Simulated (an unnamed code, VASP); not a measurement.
# Hf3ZrS8 in two plane-wave programs, part 2 of 2

Wanted: the spread between two codes on one cell, functional and k mesh. The structure shown is the end of the unnamed-code relaxation below.

VASP 6.6.1 and the unnamed code.

So far: Set-up; the unnamed code: relaxation, PBEsol.

## (3) VASP: single point, PBEsol

Level of this step: PBEsol; plane waves and PAW (Hf_pv, Zr_sv, S) (VASP).

The same cell, functional, mesh and smearing now go to VASP, with its own data sets.

Lines of VASP's logs that name or quote its potential files are left out.

File INCAR:

```
SYSTEM = Hf3ZrS8
PREC = Accurate
ENCUT = 500
EDIFF = 1E-06
NELM = 120
ISMEAR = -1
SIGMA = 0.02
LREAL = .FALSE.
ALGO = Normal
GGA = PS
NBANDS = 57
LASPH = .TRUE.
LORBIT = 11
LWAVE = .FALSE.
LCHARG = .FALSE.
ISIF = 2
GGA_COMPAT = .FALSE.
EFERMI = MIDGAP
KPAR = 2
```

File POSCAR:

```
Hf3ZrS8
1.0
    7.2120228423      0.0000000000      0.0000000000
   -3.6060114211      6.2457949941      0.0000000000
    0.0000000000      0.0000000000     17.8984500000
Hf Zr S
3 1 8
Direct
    0.0000000000      0.5000000000      0.5000000000
    0.5000000000      0.0000000000      0.5000000000
    0.5000000000      0.5000000000      0.5000000000
    0.0000000000      0.0000000000      0.5000000000
    0.3357727285      0.1678863643      0.4191374779
    0.1678863643      0.3357727285      0.5808625221
    0.3333333333      0.6666666667      0.4193451130
    0.1678863643      0.8321136357      0.5808625221
    0.8321136357      0.1678863643      0.4191374779
    0.6666666667      0.3333333333      0.5806548870
    0.8321136357      0.6642272715      0.4191374779
    0.6642272715      0.8321136357      0.5808625221
```

File KPOINTS:

```
Automatic mesh
0
Gamma
5 5 2
0 0 0
```

PAW data sets: Hf_pv, Zr_sv and S (PBE family, release 64).

Launch:

```
mpirun -np 2 vasp_std
```

Numbers of over 12 decimals in the logs are rounded to 6 here.

The program printed:

```text
[banner, memory and clock lines left out]
running    2 mpi-ranks, on    1 nodes
 distrk:  each k-point on    1 cores,    2 groups
 distr:  one band on    1 cores,    1 groups

 POSCAR found type information on POSCAR HfZrS
 POSCAR found :  3 types and      12 ions
|                                                                             |
|               ----> ADVICE to this user running VASP <----                  |
|                                                                             |
|     You enforced a specific xc type in the INCAR file but a different       |
|     [... a line on the potential file left out ...]
|     I HOPE YOU KNOW WHAT YOU ARE DOING!                                     |
|                                                                             |

 LDA part: xc-table for (Slater+PW92), standard interpolation
 POSCAR, INCAR and KPOINTS ok, starting setup
 FFT: planning ... GRIDC
 FFT: planning ... GRID_SOFT
 FFT: planning ... GRID
 WAVECAR not read
 entering main loop
       N       E                     dE             d eps       ncg     rms          rms(c)
DAV:   1     0.658692836867E+03    0.65869E+03   -0.37993E+04  1404   0.119E+03
DAV:   2    -0.120704978220E+02   -0.67076E+03   -0.65868E+03  1571   0.265E+02
DAV:   3    -0.973676567208E+02   -0.85297E+02   -0.84663E+02  1463   0.864E+01
DAV:   4    -0.101468131516E+03   -0.41005E+01   -0.40895E+01  1936   0.193E+01
DAV:   5    -0.101630875588E+03   -0.16274E+00   -0.16270E+00  1696   0.269E+00    0.921E+01
DAV:   6    -0.950354855294E+02    0.65954E+01   -0.19414E+01  1376   0.135E+01    0.624E+01
DAV:   7    -0.948333135225E+02    0.20217E+00   -0.75224E+00  1456   0.926E+00    0.753E+00
DAV:   8    -0.946215568341E+02    0.21176E+00   -0.13078E+00  1351   0.412E+00    0.427E+00
DAV:   9    -0.946073164797E+02    0.14240E-01   -0.22492E-01  1648   0.156E+00    0.173E+00
DAV:  10    -0.946042521815E+02    0.30643E-02   -0.24059E-02  1447   0.477E-01    0.116E+00
DAV:  11    -0.946019406472E+02    0.23115E-02   -0.75234E-03  1416   0.285E-01    0.247E-01
DAV:  12    -0.946020842968E+02   -0.14365E-03   -0.47694E-04  1671   0.793E-02    0.211E-01
DAV:  13    -0.946023851485E+02   -0.30085E-03   -0.39062E-04  1536   0.604E-02    0.172E-01
DAV:  14    -0.946027206741E+02   -0.33553E-03   -0.67881E-04  1367   0.675E-02    0.131E-01
[...]
DAV:  19    -0.946036064537E+02   -0.68579E-04   -0.19373E-06   992   0.292E-03    0.816E-03
DAV:  20    -0.946037435074E+02   -0.13705E-03   -0.66263E-06  1068   0.458E-03    0.292E-03
DAV:  21    -0.946037830702E+02   -0.39563E-04   -0.15780E-06   935   0.244E-03    0.174E-03
DAV:  22    -0.946038071175E+02   -0.24047E-04   -0.13118E-06   958   0.187E-03    0.763E-04
DAV:  23    -0.946038148399E+02   -0.77224E-05   -0.27833E-07   876   0.940E-04    0.113E-03
DAV:  24    -0.946038176622E+02   -0.28223E-05   -0.13286E-07   764   0.650E-04    0.210E-04
DAV:  25    -0.946038188726E+02   -0.12103E-05   -0.96731E-08   780   0.468E-04    0.133E-04
DAV:  26    -0.946038189428E+02   -0.70233E-07   -0.21412E-08   584   0.269E-04
   1 F= -.94603819E+02 E0= -.94603819E+02  d E =-.556190E-12
```

OUTCAR, selected parts (step 3):

```text
ion  position               nearest neighbor table
   1  0.000  0.500  0.500-   8 2.53   9 2.53   6 2.53  11 2.53  10 2.53   7 2.53   4 3.61   4 3.61
                             3 3.61   3 3.61   2 3.61   2 3.61
   2  0.500  0.000  0.500-   8 2.53   9 2.53   5 2.53  12 2.53  10 2.53   7 2.53   3 3.61   3 3.61
                             4 3.61   4 3.61   1 3.61   1 3.61
   3  0.500  0.500  0.500-   5 2.53  12 2.53  11 2.53   6 2.53   7 2.53  10 2.53   2 3.61   2 3.61
                             1 3.61   1 3.61   4 3.61   4 3.61
   4  0.000  0.000  0.500-   6 2.55  11 2.55   5 2.55  12 2.55   8 2.55   9 2.55   1 3.61   1 3.61
                             2 3.61   2 3.61   3 3.61   3 3.61
   5  0.336  0.168  0.419-   3 2.53   2 2.53   4 2.55
   6  0.168  0.336  0.581-   3 2.53   1 2.53   4 2.55
   7  0.333  0.667  0.419-   2 2.53   1 2.53   3 2.53
   8  0.168  0.832  0.581-   1 2.53   2 2.53   4 2.55
   9  0.832  0.168  0.419-   1 2.53   2 2.53   4 2.55
  10  0.667  0.333  0.581-   2 2.53   1 2.53   3 2.53
  11  0.832  0.664  0.419-   3 2.53   1 2.53   4 2.55
  12  0.664  0.832  0.581-   3 2.53   2 2.53   4 2.55

  LATTYP: Found a hexagonal cell.
 ALAT       =     7.2120228423
 C/A-ratio  =     2.4817517070

 Subroutine GETGRP returns: Found 12 space group operations
 (whereof 12 operations were pure point group operations)

The static configuration has the point symmetry D_3d.

 Found     10 irreducible k-points:

   k-points           NKPTS =     10   k-points in BZ     NKDIM =     10   number of bands    NBANDS=     57

   dimension x,y,z NGX =    54 NGY =   54 NGZ =  140
   dimension x,y,z NGXF=   108 NGYF=  108 NGZF=  280

   ENCUT  =  500.0 eV  36.75 Ry    6.06 a.u.  13.15 13.15 32.63*2*pi/ulx,y,z

   NELECT =      90.0000    total number of electrons

 k-points in reciprocal lattice and weights: Automatic mesh
   0.00000000  0.00000000  0.00000000       0.020
   0.20000000  0.00000000  0.00000000       0.120
   0.40000000  0.00000000  0.00000000       0.120
   0.20000000  0.20000000  0.00000000       0.120
   0.40000000  0.20000000  0.00000000       0.120
   0.00000000  0.00000000  0.50000000       0.020
   0.20000000  0.00000000  0.50000000       0.120
   0.40000000  0.00000000  0.50000000       0.120
   0.20000000  0.20000000  0.50000000       0.120
   0.40000000  0.20000000  0.50000000       0.120

 average (electrostatic) potential at core
       1 -45.0391       2 -45.0391       3 -45.0391       4 -86.5616       5 -93.4608
       6 -93.4608       7 -93.4408       8 -93.4608       9 -93.4608      10 -93.4408
      11 -93.4608      12 -93.4608

 E-fermi :  -2.5257

 k-point     1 :       0.0000    0.0000    0.0000
  band No.  band energies     occupation
    ...
     41      -4.0756      2.00000
     42      -4.0756      2.00000
     43      -4.0224      2.00000
     44      -3.0559      2.00000
     45      -3.0559      2.00000
     46      -1.9955      0.00000
     47      -1.9955      0.00000
     48      -1.9266      0.00000
     49      -1.1603      0.00000
     50      -1.1603      0.00000
    ...

 k-point     2 :       0.2000    0.0000    0.0000
  band No.  band energies     occupation
    ...
     41      -4.2730      2.00000
     42      -4.1092      2.00000
     43      -3.7980      2.00000
     44      -3.7536      2.00000
     45      -3.3488      2.00000
     46      -1.9064      0.00000
     47      -1.5582      0.00000
     48      -1.5529      0.00000
     49      -1.1339      0.00000
     50      -0.7994      0.00000
    ...

 k-point     3 :       0.4000    0.0000    0.0000
  band No.  band energies     occupation
    ...
     41      -4.2874      2.00000
     42      -4.0747      2.00000
     43      -3.8210      2.00000
     44      -3.8097      2.00000
     45      -3.5582      2.00000
     46      -1.7188      0.00000
     47      -1.3696      0.00000
     48      -0.8896      0.00000
     49      -0.7761      0.00000
     50      -0.2287      0.00000
    ...

  Total       -0.6023788     -0.6023788     -0.5082513     -0.0000000      0.0000000      0.0000000
  in kB       -1.1970714     -1.1970714     -1.0100173     -0.0000000      0.0000000      0.0000000
  external PRESSURE =      -1.1347200 kB  Pullay stress =       0.0000000 kB

  energy-cutoff  :      500.00
  volume of cell :      806.23
      direct lattice vectors                 reciprocal lattice vectors
     7.212022842  0.000000000  0.000000000     0.138657353  0.080053860  0.000000000
    -3.606011421  6.245794994  0.000000000     0.000000000  0.160107721  0.000000000
     0.000000000  0.000000000 17.898450000     0.000000000  0.000000000  0.055870760

 POSITION                                       TOTAL-FORCE (eV/Angst)
 -----------------------------------------------------------------------------------
     -1.80301      3.12290      8.94923         0.000000     -0.000000      0.000000
      3.60601      0.00000      8.94923         0.000000     -0.000000      0.000000
      1.80301      3.12290      8.94923        -0.000000     -0.000000      0.000000
      0.00000      0.00000      8.94923         0.000000     -0.000000      0.000000
      1.81620      1.04858      7.50191         0.026900      0.015531      0.029922
      0.00000      2.09717     10.39654         0.000000      0.031061     -0.029922
     -0.00000      4.16386      7.50563        -0.000000     -0.000000      0.051659
     -1.78981      5.19721     10.39654         0.026900     -0.015531     -0.029922
      5.39582      1.04858      7.50191        -0.026900      0.015531      0.029922
      3.60601      2.08193     10.39282         0.000000     -0.000000     -0.051659
      3.60601      4.14863      7.50191        -0.000000     -0.031061      0.029922
      1.78981      5.19721     10.39654        -0.026900     -0.015531     -0.029922
 -----------------------------------------------------------------------------------
    total drift:                                0.000000     -0.000000      0.000000

  FREE ENERGIE OF THE ION-ELECTRON SYSTEM (eV)
  ---------------------------------------------------
  free  energy   TOTEN  =       -94.6038189428 eV

  energy  without entropy=      -94.6038189428  energy(sigma->0) =      -94.60381894

 total charge
# of ion       s       p       d       tot
------------------------------------------
    1        0.316   6.549   1.476   8.341
    2        0.316   6.549   1.476   8.341
    3        0.316   6.549   1.476   8.341
    4        2.179   6.027   1.469   9.675
    5        1.337   2.410   0.000   3.747
    6        1.337   2.410   0.000   3.747
    7        1.335   2.413   0.000   3.749
    8        1.337   2.410   0.000   3.747
    9        1.337   2.410   0.000   3.747
   10        1.335   2.413   0.000   3.749
   11        1.337   2.410   0.000   3.747
   12        1.337   2.410   0.000   3.747
--------------------------------------------------
tot         13.819  44.959   5.897  64.675

[... 3 further parts left out ...]
```

The run ends at a pressure of -0.11 GPa, with forces up to 0.052 eV/Å.

## (4) Side by side

Known differences besides the potentials themselves: the data sets hold 138 valence electrons in the unnamed code (on its PAW soft_1 files) and 90 in VASP; the cutoff is 600 eV in the unnamed code and 500 eV in VASP; the unnamed code makes its cores anew for this functional, VASP keeps those of its PBE data sets; the unnamed code's pressure holds a Pulay correction, VASP's none. Total energies have different zeros and are not compared.

The two programs side by side:

```
              quantity  unnamed  VASP  difference
        pressure (GPa)    0.00  -0.11       +0.11
gap on the k mesh (eV)   1.045  1.060      -0.015
```

Forces on 7 of the 12 atoms, those with the largest forces and the largest differences (eV/Å; atoms numbered as in POSCAR):

```
atom       unnamed x, y, z            VASP x, y, z
  S5   0.000, 0.000, 0.001     0.027, 0.016, 0.030
  S7   0.000, 0.000, 0.000     0.000, 0.000, 0.052
  S8  0.000, 0.000, -0.001   0.027, -0.016, -0.030
  S9   0.000, 0.000, 0.001    -0.027, 0.016, 0.030
 S10   0.000, 0.000, 0.000    0.000, 0.000, -0.052
 S11   0.000, 0.000, 0.001    0.000, -0.031, 0.030
 S12  0.000, 0.000, -0.001  -0.027, -0.016, -0.030
```

The forces differ by 21 meV/Å r.m.s., where the r.m.s. force is 0.000 eV/Å in the unnamed code and 0.021 eV/Å in VASP: the atoms lie near their places of rest in the unnamed code, so a percentage would say little (all taken over all components). A gap on the mesh is an upper bound, since the band edges may lie between its points; neither run holds spin-orbit coupling, which can move the band edges of a compound of Hf. Where the cell holds vacuum, a pressure given here is an average over it and none of the material.

## (5) Further runs

Further runs change the set-up of one program: the unnamed code's method, potentials or start, or VASP's data sets, cutoff or form of LDA. The table gives the unnamed code less VASP for each quantity, since a change that brings one quantity closer may part another.

```
                                                              run  r.m.s. force difference (meV/Å)  pressure (GPa)  gap on the k mesh (eV)
                                                         as above                               21            0.11                  -0.015
VASP with the data sets Hf_sv, Zr_sv and S and a cutoff of 600 eV                               15           0.075                  -0.017
```

## (6) Summary of results

```yaml
r_m_s_force_difference_single_point_pbesol: 21 meV/Å
```

The r.m.s. force difference is 21 meV/Å (single point, PBEsol), beyond the 12 meV/Å picked in this series as the mark of a large difference. The data sets hold unlike numbers of valence electrons (138 in the unnamed code and 90 in VASP), so part of the differences may come from the potentials. Single point, PBEsol, VASP with the data sets Hf_sv, Zr_sv and S and a cutoff of 600 eV: r.m.s. force difference goes from 21 to 15 meV/Å; the difference in pressure goes from 0.11 to 0.075 GPa. How closely two codes agree says nothing of how well the functional describes the real material.

[Lines on the potential files, build, host, timing and source positions are cut from VASP's logs without a mark.]

[Logs are printed without paths, hosts, clocks, repeated set-up lines and the standing remarks that a program may print on its own settings, such as how far it seeks lower states.]

[Hosts, paths, dates, database ids (printed as entryN), source tags and the programs' standing remarks are cut or masked in the printed files.]

[VASP runs that did not converge can be left out without a line of their own.]
